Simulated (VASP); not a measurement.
Consider the following.

```
PtS2
1.0
    1.80540    -3.12704     0.00000
    1.80540     3.12704     0.00000
    0.00000     0.00000     5.14080
Pt S
1 2
Cartesian
  0.12000   0.05000   0.00000
  1.80540   1.04235   1.18238
  1.80540  -1.04235   3.95842
```

Calculation: PBE GGA, VASP's PBE PAW potentials (set 64) (plane waves; VASP). Settings: 400 eV cut-off, 5×5×4 Γ-centred mesh, Gaussian smearing of 0.050 eV, potentials Pt S.

The ions are relaxed. Which structure does the run end with?

```
PtS2
1.0
    1.80540    -3.12704     0.00000
    1.80540     3.12704     0.00000
    0.00000     0.00000     5.14080
Pt S
1 2
Cartesian
  0.04032   0.01680   5.14068
  1.84551   1.05920   1.19962
  1.84497  -1.02600   3.94130
```
Space group P-3m1 (164), at a tolerance of 0.03 Å.

How much energy does the relaxation gain?

The energy (σ→0) changes by -46.4 meV/atom, in 7 ionic steps.

The compound is PtS2 in the 1T layered structure. In the starting cell atoms are displaced from their ideal sites. This run relaxes the ions in a fixed cell.
